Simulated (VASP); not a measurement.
# Sb in VASP: notebook

Aim: see how the results for Sb move with the level of theory and the settings. Levels: PBE, HSE06. Tasks: single point.

Program: VASP 6.6.1. These are calculated values, not measurements. Logs are shortened: lines on timing, memory, paths and dates and some standing lists are left out, and cuts for length are marked.

## Step 1: The cell of the first run

The cell holds a slab with vacuum, 2 atoms: a = 4.081 Å, b = 4.081 Å, c = 26.500 Å, α = 90.00°, β = 90.00°, γ = 120.00°.

## Step 2: Single point, PBE

INCAR reads:

```
PREC = Accurate ; ENCUT = 520
EDIFF = 1E-7 ; ISMEAR = 0
SIGMA = 0.01 ; LREAL = F
LASPH = T ; NELM = 60
ALGO = Normal ; ISIF = 2
LWAVE = F ; LCHARG = F
LDIPOL = T ; IDIPOL = 3
DIPOL = 0.5 0.5 0.500 ; GGA = PE
NBANDS = 12 ; LUSENCCL = F
```

KPOINTS reads:

```
regular mesh
0
Gamma
  3 3 1
```

POSCAR reads:

```
Sb
1.0
    4.0806411415      0.0000000000      0.0000000000
   -2.0403205707      3.5339388922      0.0000000000
    0.0000000000      0.0000000000     26.5000000000
Sb
2
Direct
    0.3333333333      0.6666666667      0.5309915314
    0.6666666667      0.3333333333      0.4690084686
```

Potentials or basis: VASP PAW PBE potentials, release 64 (Sb).

Launch:

```bash
$ cat potpaw_PBE.64/Sb/POTCAR > POTCAR
$ mpirun -np 1 vasp_std > vasp.out
```

OUTCAR:

```text
PREC = Accurate
   ENCUT = 520
   EDIFF = 1E-7
   ISMEAR = 0
   LREAL = F
   LASPH = T
   NELM = 60
   ISIF = 2
   GGA = PE

 ion  position               nearest neighbor table
   1  0.333  0.667  0.531-   2 2.87   2 2.87   2 2.87
   2  0.667  0.333  0.469-   1 2.87   1 2.87   1 2.87

  LATTYP: Found a hexagonal cell.
 ALAT       =     4.0806411415
 C/A-ratio  =     6.4940775435

  Lattice vectors:

 A1 = (   4.0806411415,   0.0000000000,   0.0000000000)
 A2 = (  -2.0403205707,   3.5339388922,   0.0000000000)
 A3 = (   0.0000000000,   0.0000000000,  26.5000000000)

Analysis of symmetry for initial positions (statically):
=====================================================================
 Subroutine PRICEL returns:
 Original cell was already a primitive cell.

 Routine SETGRP: Setting up the symmetry group for a
 hexagonal supercell.

 Subroutine GETGRP returns: Found 12 space group operations
 (whereof 12 operations were pure point group operations)
 out of a pool of 24 trial point group operations.

The static configuration has the point symmetry D_3d.

Analysis of symmetry for dynamics (positions and initial velocities):
=====================================================================
 Subroutine PRICEL returns:
 Original cell was already a primitive cell.

 Routine SETGRP: Setting up the symmetry group for a
 hexagonal supercell.

 Subroutine GETGRP returns: Found 12 space group operations
 (whereof 12 operations were pure point group operations)
 out of a pool of 24 trial point group operations.

The dynamic configuration has the point symmetry D_3d.

 Subroutine INISYM returns: Found 12 space group operations
 (whereof 12 operations are pure point group operations),
 and found     1 'primitive' translations

----------------------------------------------------------------------------------------

                                     Primitive cell

  volume of cell :     382.1495

  direct lattice vectors                    reciprocal lattice vectors
     4.080641142  0.000000000  0.000000000     0.245059530  0.141485186 -0.000000000
    -2.040320571  3.533938892  0.000000000     0.000000000  0.282970371  0.000000000
     0.000000000  0.000000000 26.500000000     0.000000000 -0.000000000  0.037735849

  length of vectors
     4.080641142  4.080641141 26.500000000     0.282970371  0.282970371  0.037735849

  position of ions in fractional coordinates (direct lattice)
     0.333333333  0.666666667  0.530991531
     0.666666667  0.333333333  0.469008469

  ion indices of the primitive-cell ions
   primitive index   ion index
                 1           1
                 2           2

----------------------------------------------------------------------------------------

 KPOINTS: regular mesh

Automatic generation of k-mesh.
 Grid dimensions read from file:
 generate k-points for:    3    3    1

 Generating k-lattice:

  Cartesian coordinates                     Fractional coordinates (reciprocal lattice)
     0.081686510  0.047161729 -0.000000000     0.333333333  0.000000000  0.000000000
     0.000000000  0.094323457  0.000000000     0.000000000  0.333333333  0.000000000
     0.000000000 -0.000000000  0.037735849     0.000000000  0.000000000  1.000000000

  Length of vectors
     0.094323457  0.094323457  0.037735849

  Shift w.r.t. Gamma in fractional coordinates (k-lattice)
     0.000000000  0.000000000  0.000000000

 Subroutine IBZKPT returns following result:
 ===========================================

 Found      3 irreducible k-points:

 Following reciprocal coordinates:
            Coordinates               Weight
  0.000000  0.000000  0.000000      1.000000
  0.333333  0.000000  0.000000      6.000000
  0.333333  0.333333  0.000000      2.000000
   k-points           NKPTS =      3   k-points in BZ     NKDIM =      3   number of bands    NBANDS=     12
   number of dos      NEDOS =    301   number of ions     NIONS =      2
   total plane-waves  NPLWV = 180000
   dimension x,y,z NGX =    30 NGY =   30 NGZ =  200
   dimension x,y,z NGXF=    60 NGYF=   60 NGZF=  400
   ions per type =               2
   NGX,Y,Z   is equivalent  to a cutoff of  12.22, 12.22, 12.55 a.u.
   NGXF,Y,Z  is equivalent  to a cutoff of  24.44, 24.44, 25.09 a.u.
 SYSTEM =  unknown system
   PREC   = accura    normal or accurate (medium, high low for compatibility)
   ISTART =      0    job   : 0-new  1-cont  2-samecut
   ICHARG =      2    charge: 1-file 2-atom 10-const
   ISPIN  =      1    spin polarized calculation?
   LNONCOLLINEAR =      F non collinear calculations
   LSORBIT =      F    spin-orbit coupling
   LASPH  =      T    aspherical Exc in radial PAW
   ENCUT  =  520.0 eV  38.22 Ry    6.18 a.u.   7.59  7.59 49.27*2*pi/ulx,y,z
   NELM   =     60;   NELMIN=  2; NELMDL= -5     # of ELM steps
   EDIFF  = 0.1E-06   stopping-criterion for ELM
   LREAL  =      F    real-space projection
   EDIFFG = 0.1E-05   stopping-criterion for IOM
   NSW    =      0    number of steps for IOM
   IBRION =     -1    ionic relax: 0-MD 1-quasi-New 2-CG
   NFREE  =      0    steps in history (QN), initial steepest desc. (CG)
   ISIF   =      2    stress and relaxation
   ISYM   =      2    0-nonsym 1-usesym 2-fastsym
   POTIM  = 0.5000    time-step for ionic-motion
   TEBEG  =    0.0;   TEEND  =   0.0 temperature during run
   PSTRESS=    0.0 pullay stress
   NELECT =      10.0000    total number of electrons
   NUPDOWN=      -1.0000    fix difference up-down
   EMIN   =  10.00;   EMAX   =-10.00  energy-range for DOS
   EFERMI =   0.00;   METHOD = LEGACY
   ISMEAR =     0;   SIGMA  =   0.01  broadening in eV -4-tet -1-fermi 0-gaus
   EFERMI_NEDOS =   21; number of points for ismear=-14 and -15
   IALGO  =     38    algorithm
   IMIX   =      4    mixing-type and parameters
     AMIX     =   0.40;   BMIX     =  1.00
     AMIX_MAG =   1.60;   BMIX_MAG =  1.00
  volume/ion in A,a.u.               =     191.07      1289.44
  Fermi-wavevector in a.u.,A,eV,Ry     =   0.486031  0.918465  3.214048  0.236226
  Thomas-Fermi vector in A             =   1.486571
   LORBIT       =      0    0 simple, 1 ext, 2 COOP (PROOUT), +10 PAW based schemes
   GGA     = PE    functional components
   LHFCALC =     F    Hartree Fock is set to
   AEXX    =    0.0000 exact exchange contribution
   IVDW    =     0    specifies the selected vdW correction
   LEPSILON=     F    determine dielectric tensor
   LRPA    =     F    only Hartree local field effects (RPA)
 non-spin polarized calculation
 Gauss-broadening in eV      SIGMA  =   0.01
  energy-cutoff  :      520.00
  volume of cell :      382.15
 maximum number of plane-waves:     10353
 NGX is ok and might be reduce to    30
   NGX = 15   NGY = 15   NGZ = 99

 dipolmoment           0.000000      0.000000     -0.000000 electrons x Angstroem

 number of electron      10.0000000 magnetization

 dipolmoment           0.000000      0.000000      0.000000 electrons x Angstroem

 Free energy of the ion-electron system (eV)
  ---------------------------------------------------
  ext. energy  EPLUGINS =         0.00000000
  ---------------------------------------------------
  free energy    TOTEN  =        -7.69126742 eV

  energy without entropy =       -7.69126742  energy(sigma->0) =       -7.69126742

 E-fermi :  -2.7004     XC(G=0):  -2.0299

 val. band max:       -2.7900319384   @ k =   0.0000   0.0000   0.0000
 cond. band min:      -1.5906451266   @ k =   0.3333   0.0000   0.0000
 fundamental gap:      1.1993868118
 Fermi energy:        -2.7003843650

 k-point     1 :       0.0000    0.0000    0.0000
  band No.  band energies     occupation
      1     -14.2287      2.00000
      2      -9.1642      2.00000
      3      -3.5382      2.00000
      4      -2.7900      2.00000
      5      -2.7900      2.00000
      6      -1.2019      0.00000
      7       0.0105      0.00000
      8       0.0105      0.00000
      9       1.2758      0.00000
     10       1.5250      0.00000
     11       1.9789      0.00000
     12       2.2849      0.00000

 k-point     2 :       0.3333    0.0000    0.0000
  band No.  band energies     occupation
      1     -13.0800      2.00000
      2      -9.7176      2.00000
      3      -5.9291      2.00000
      4      -4.1091      2.00000
      5      -3.7019      2.00000
      6      -1.5906      0.00000
      7       0.2116      0.00000
      8       0.7848      0.00000
      9       2.3887      0.00000
     10       2.5289      0.00000
     11       3.1443      0.00000
     12       3.5004      0.00000

 k-point     3 :       0.3333    0.3333    0.0000
  band No.  band energies     occupation
      1     -11.3401      2.00000
      2     -11.3401      2.00000
      3      -6.4336      2.00000
      4      -4.6777      2.00000
      5      -4.6777      2.00000
      6      -1.3877      0.00000
      7       0.7277      0.00000
      8       0.7277      0.00000
      9       3.6885      0.00000
     10       4.4558      0.00000
     11       4.4558      0.00000
     12       4.9878      0.00000

------------------------ aborting loop because EDIFF is reached ----------------------------------------

 vacuum level on the upper side and lower side of the slab       (xc-potential included)        -0.014        -0.014

  FORCE on cell =-STRESS in cart. coord.  units (eV):
  Direction    XX          YY          ZZ          XY          YZ          ZX
  --------------------------------------------------------------------------------------
  -------------------------------------------------------------------------------------
  Total        1.9072687      1.9072687     -0.1709397      0.0000000      0.0000000      0.0000000
  in kB        7.9963015      7.9963015     -0.7166715      0.0000000      0.0000000      0.0000000
  external PRESSURE =       5.0919771 kB  Pullay stress =       0.0000000 kB

 VOLUME and BASIS-vectors are now :
 -----------------------------------------------------------------------------
  energy-cutoff  :      520.00
  volume of cell :      382.15
      direct lattice vectors                 reciprocal lattice vectors
     4.080641142  0.000000000  0.000000000     0.245059530  0.141485186 -0.000000000
    -2.040320571  3.533938892  0.000000000     0.000000000  0.282970371  0.000000000
     0.000000000  0.000000000 26.500000000     0.000000000 -0.000000000  0.037735849

 POSITION                                       TOTAL-FORCE (eV/Angst)
 -----------------------------------------------------------------------------------
     -0.00000      2.35596     14.07128        -0.000000      0.000000     -0.103005
      2.04032      1.17798     12.42872         0.000000     -0.000000      0.103005
 -----------------------------------------------------------------------------------
    total drift:                                0.000000     -0.000000      0.000000

  FREE ENERGIE OF THE ION-ELECTRON SYSTEM (eV)
  ---------------------------------------------------
  free  energy   TOTEN  =        -7.6912674160 eV

  energy  without entropy=       -7.6912674160  energy(sigma->0) =       -7.69126742

 vacuum level on the upper side and lower side of the slab         1.760         1.760
```

Wall time 10 s (1 × NVIDIA H100 80GB with 1 thread of AMD EPYC 7R13 (Zen 3), shared host); peak memory 1.4 GiB.

What came out:

```yaml
Free_energy: -7.6913 eV
Largest_force: 0.103 eV/Å
Band_gap_on_the_k_mesh: 1.20 eV, indirect (least direct gap 1.59 eV)
```

Forces in eV/Å, atoms in the order of the input:
```
Sb   0.000  0.000 -0.103
Sb   0.000  0.000  0.103
```

Levels at points of the mesh, in eV from the valence-band top:
| k point | band 2 | band 3 | band 4 | band 5 | band 6 | band 7 | band 8 | band 9 |
| --- | --- | --- | --- | --- | --- | --- | --- | --- |
| (0.00, 0.00, 0.00) | -6.37 | -0.75 | 0.00 | 0.00 | 1.59 | 2.80 | 2.80 | 4.07 |

Caveat: the k points lie up to 0.59 Å⁻¹ apart; spin-orbit coupling is left out, which moves the levels of the heavy elements.

[end of part 1 of 3]
